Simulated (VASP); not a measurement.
OSZICAR of a VASP run on Au:

**OSZICAR**
```
       N       E                     dE             d eps       ncg     rms          rms(c)
DAV:   1     0.857420785066E+03    0.85742E+03   -0.57358E+04  1114   0.131E+03
DAV:   2     0.638427155222E+01   -0.85104E+03   -0.79506E+03  1273   0.289E+02
DAV:   3    -0.385678327692E+02   -0.44952E+02   -0.43143E+02  1261   0.600E+01
DAV:   4    -0.397076148974E+02   -0.11398E+01   -0.11313E+01  1325   0.953E+00
DAV:   5    -0.397399713859E+02   -0.32356E-01   -0.32350E-01  1273   0.160E+00    0.313E+01
DAV:   6    -0.367299519610E+02    0.30100E+01   -0.80384E+00  1152   0.133E+01    0.208E+01
DAV:   7    -0.365834569744E+02    0.14649E+00   -0.17508E+00  1136   0.710E+00    0.545E+00
DAV:   8    -0.365134887646E+02    0.69968E-01   -0.37709E-01  1225   0.622E+00    0.163E+00
DAV:   9    -0.364964135041E+02    0.17075E-01   -0.80495E-02  1183   0.258E+00    0.390E-01
DAV:  10    -0.364969647064E+02   -0.55120E-03   -0.69280E-03  1232   0.301E-01    0.949E-02
DAV:  11    -0.364972741052E+02   -0.30940E-03   -0.35733E-04  1222   0.116E-01    0.504E-02
DAV:  12    -0.364979000943E+02   -0.62599E-03   -0.14091E-04  1136   0.410E-02    0.229E-02
DAV:  13    -0.364979335853E+02   -0.33491E-04   -0.57217E-06   769   0.108E-02    0.637E-03
DAV:  14    -0.364982404354E+02   -0.30685E-03   -0.72082E-05   857   0.145E-02    0.395E-03
DAV:  15    -0.364982742835E+02   -0.33848E-04   -0.48022E-06   748   0.439E-03    0.315E-03
DAV:  16    -0.364982931335E+02   -0.18850E-04   -0.36287E-06   710   0.406E-03    0.198E-03
DAV:  17    -0.364983009469E+02   -0.78134E-05   -0.19232E-06   724   0.246E-03
   1 F= -.42763663E+02 E0= -.42763182E+02  d E =-.427637E+02
       N       E                     dE             d eps       ncg     rms          rms(c)
DAV:   1    -0.365707253179E+02   -0.72432E-01   -0.31652E+01  1106   0.165E+01    0.671E-01
DAV:   2    -0.366019906711E+02   -0.31265E-01   -0.32164E-01  1167   0.238E+00    0.494E-01
DAV:   3    -0.365997081043E+02    0.22826E-02   -0.13932E-02  1151   0.481E-01    0.333E-01
DAV:   4    -0.365989481049E+02    0.76000E-03   -0.60775E-03  1128   0.305E-01    0.123E-01
DAV:   5    -0.365989307051E+02    0.17400E-04   -0.46696E-04  1137   0.101E-01    0.557E-02
DAV:   6    -0.365988030316E+02    0.12767E-03   -0.33594E-04  1156   0.566E-02    0.192E-02
DAV:   7    -0.365987934191E+02    0.96125E-05   -0.69292E-05  1175   0.266E-02
   2 F= -.42840431E+02 E0= -.42840478E+02  d E =-.767675E-01
       N       E                     dE             d eps       ncg     rms          rms(c)
DAV:   1    -0.366267759611E+02   -0.27973E-01   -0.33004E+01  1106   0.168E+01    0.614E-01
DAV:   2    -0.366593411476E+02   -0.32565E-01   -0.33391E-01  1153   0.242E+00    0.472E-01
DAV:   3    -0.366571487010E+02    0.21924E-02   -0.13217E-02  1152   0.450E-01    0.323E-01
DAV:   4    -0.366561881040E+02    0.96060E-03   -0.59558E-03  1136   0.283E-01    0.123E-01
DAV:   5    -0.366562227472E+02   -0.34643E-04   -0.49223E-04  1135   0.991E-02    0.569E-02
DAV:   6    -0.366561044942E+02    0.11825E-03   -0.28119E-04  1151   0.508E-02    0.204E-02
DAV:   7    -0.366560942366E+02    0.10258E-04   -0.86341E-05  1158   0.268E-02    0.277E-03
DAV:   8    -0.366560958368E+02   -0.16002E-05   -0.28470E-06   616   0.684E-03
   3 F= -.42873384E+02 E0= -.42874200E+02  d E =-.109721E+00
       N       E                     dE             d eps       ncg     rms          rms(c)
DAV:   1    -0.367211844792E+02   -0.65090E-01   -0.38963E+01  1106   0.185E+01    0.807E-01
DAV:   2    -0.367572567845E+02   -0.36072E-01   -0.36019E-01  1166   0.255E+00    0.512E-01
DAV:   3    -0.367546642247E+02    0.25926E-02   -0.14348E-02  1192   0.486E-01    0.369E-01
DAV:   4    -0.367541531348E+02    0.51109E-03   -0.61257E-03  1205   0.376E-01    0.112E-01
DAV:   5    -0.367539009910E+02    0.25214E-03   -0.67591E-04  1159   0.151E-01    0.393E-02
DAV:   6    -0.367538840850E+02    0.16906E-04   -0.89587E-05  1215   0.306E-02    0.168E-02
DAV:   7    -0.367538781220E+02    0.59631E-05   -0.28159E-05   823   0.198E-02
   4 F= -.42935407E+02 E0= -.42936933E+02  d E =-.620233E-01
       N       E                     dE             d eps       ncg     rms          rms(c)
DAV:   1    -0.367872734709E+02   -0.33389E-01   -0.89319E+01  1106   0.281E+01    0.109E+00
DAV:   2    -0.368693089926E+02   -0.82036E-01   -0.81939E-01  1145   0.385E+00    0.732E-01
DAV:   3    -0.368637344058E+02    0.55746E-02   -0.29108E-02  1192   0.693E-01    0.526E-01
DAV:   4    -0.368619946462E+02    0.17398E-02   -0.14420E-02  1196   0.499E-01    0.135E-01
DAV:   5    -0.368616290420E+02    0.36560E-03   -0.10651E-03  1194   0.173E-01    0.570E-02
DAV:   6    -0.368615990230E+02    0.30019E-04   -0.11453E-04  1274   0.342E-02    0.280E-02
DAV:   7    -0.368615811439E+02    0.17879E-04   -0.94796E-05  1136   0.302E-02    0.434E-03
DAV:   8    -0.368615814479E+02   -0.30404E-06   -0.18442E-06   616   0.897E-03
   5 F= -.42989955E+02 E0= -.42990227E+02  d E =-.116571E+00
       N       E                     dE             d eps       ncg     rms          rms(c)
DAV:   1    -0.366775934059E+02    0.18399E+00   -0.36098E+02  1106   0.570E+01    0.180E+00
DAV:   2    -0.369911487787E+02   -0.31356E+00   -0.31330E+00  1145   0.761E+00    0.143E+00
DAV:   3    -0.369740105804E+02    0.17138E-01   -0.88633E-02  1231   0.117E+00    0.107E+00
DAV:   4    -0.369625537078E+02    0.11457E-01   -0.54608E-02  1202   0.917E-01    0.245E-01
DAV:   5    -0.369622908225E+02    0.26289E-03   -0.21910E-03  1226   0.358E-01    0.129E-01
DAV:   6    -0.369623617518E+02   -0.70929E-04   -0.26971E-04  1184   0.595E-02    0.822E-02
DAV:   7    -0.369622099148E+02    0.15184E-03   -0.69567E-04  1135   0.807E-02    0.137E-02
DAV:   8    -0.369622085293E+02    0.13855E-05   -0.14855E-05   721   0.286E-02
   6 F= -.42987578E+02 E0= -.42987667E+02  d E =-.114195E+00
       N       E                     dE             d eps       ncg     rms          rms(c)
DAV:   1    -0.368430811971E+02    0.11913E+00   -0.97794E+01  1106   0.294E+01    0.111E+00
DAV:   2    -0.369356249222E+02   -0.92544E-01   -0.93070E-01  1138   0.408E+00    0.634E-01
DAV:   3    -0.369295314327E+02    0.60935E-02   -0.33350E-02  1191   0.743E-01    0.466E-01
DAV:   4    -0.369278711844E+02    0.16602E-02   -0.12600E-02  1176   0.468E-01    0.120E-01
DAV:   5    -0.369276504858E+02    0.22070E-03   -0.84312E-04  1168   0.148E-01    0.569E-02
DAV:   6    -0.369276465360E+02    0.39499E-05   -0.95015E-05  1225   0.301E-02
   7 F= -.43006333E+02 E0= -.43005922E+02  d E =-.132949E+00
       N       E                     dE             d eps       ncg     rms          rms(c)
DAV:   1    -0.369384782892E+02   -0.10828E-01   -0.16784E+01  1106   0.119E+01    0.388E-01
DAV:   2    -0.369548874913E+02   -0.16409E-01   -0.16606E-01  1168   0.169E+00    0.297E-01
DAV:   3    -0.369538543482E+02    0.10331E-02   -0.57659E-03  1122   0.286E-01    0.217E-01
DAV:   4    -0.369533215535E+02    0.53279E-03   -0.30657E-03  1136   0.189E-01    0.706E-02
DAV:   5    -0.369533286542E+02   -0.71006E-05   -0.16515E-04  1160   0.561E-02    0.346E-02
DAV:   6    -0.369532909927E+02    0.37661E-04   -0.77224E-05  1106   0.259E-02    0.143E-02
DAV:   7    -0.369532850445E+02    0.59482E-05   -0.35944E-05   974   0.170E-02
   8 F= -.43013184E+02 E0= -.43012808E+02  d E =-.685091E-02
```

Question: Which electronic solver shows in the log?

Answer: It is blocked Davidson (ALGO = Normal, or the opening steps of other solvers). The INCAR had ALGO = Normal.

Question: Can the final energy be trusted as converged?

Answer: Self-consistency was reached. It stopped with EDIFF = 1E-5, NELM = 100, NSW = 70 and EDIFFG = -0.03 after 8 ionic steps (PBE GGA with D3 dispersion (Becke-Johnson damping), plane waves, VASP's PBE PAW potentials (set 64)).

The cell is a thin slab with vacuum, built from Au (fcc) and compressed in the plane to match graphite. The cell was held fixed while the atoms relaxed, so the energy is that of a strained slab.
